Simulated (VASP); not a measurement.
All values below come from PBE GGA, VASP's PBE PAW potentials (set 64) (plane waves; VASP 6.6.1).

VASP input:

POSCAR:
```
FeCo
1.0
  2.8390300000   0.0000000000   0.0000000000
  0.0000000000   2.8390300000   0.0000000000
  0.0000000000   0.0000000000   2.8390300000
Fe Co
1 1
Cart
  0.0000000000   0.0000000000   0.0000000000
  1.4195150000   1.4195150000   1.4195150000
```

### INCAR
```
SYSTEM=FeCo
PREC=Accurate; ENCUT=300; LREAL=.False.
LASPH=.True.
EDIFF=1E-6; NELM=100; ALGO=Normal
LMAXMIX=4
ISMEAR=0; SIGMA=0.2
GGA=PE
ISPIN=2
IBRION=2; NSW=50; ISIF=3
EDIFFG=-0.01
LWAVE=.False.; LCHARG=.False.; LORBIT=11
```

File KPOINTS:
```
kpoints
0
Gamma
  15 15 15
```

POTCAR, in this order: Fe Co (PBE.64 set). Program: vasp_std. The INCAR's line for the spin-polarised start is left out here.

At this cut-off the stress carries a Pulay error, which pulls relaxed volumes low. The run has a spin-polarised start.

Task: Predict the energy per atom (σ→0), cell moment, volume per atom, band gap (on the k-mesh).

Result: 
```yaml
energy per atom (σ→0): -7.711 eV/atom
cell_moment: 4.49 μB
band gap (on the k-mesh): none (metal, semimetal or under 0.01 eV)
volume_per_atom: 11.45 Å³/atom
```

File OSZICAR:
```
...
DAV:   1    -0.154369875045E+02   -0.70561E-03   -0.74824E-03  7696   0.148E+00    0.231E-01
DAV:   2    -0.154376268157E+02   -0.63931E-03   -0.88457E-03  9128   0.196E+00    0.534E-01
DAV:   3    -0.154365282811E+02    0.10985E-02   -0.85799E-03  9480   0.207E+00    0.238E-01
DAV:   4    -0.154363392907E+02    0.18899E-03   -0.59222E-04 10416   0.539E-01    0.583E-02
DAV:   5    -0.154363339952E+02    0.52955E-05   -0.25924E-05  8136   0.523E-02    0.217E-02
DAV:   6    -0.154363280835E+02    0.59118E-05   -0.42639E-06  7032   0.300E-02    0.371E-03
DAV:   7    -0.154363281308E+02   -0.47369E-07   -0.10226E-06  3976   0.114E-02
   3 F= -.15436328E+02 E0= -.15421687E+02  d E =-.214871E-04  mag=     4.4921
```

The structure comes from a computed database's FeCo entry (Pm-3m); how it stands against other phases isn't given here. This run relaxes it. Symmetry was kept, so distortions that lower it aren't found. The run is one of a series of settings (EDIFFG = -0.01, IBRION = 2, ISIF = 3, NSW = 50 against the base run), some of them coarse on purpose.
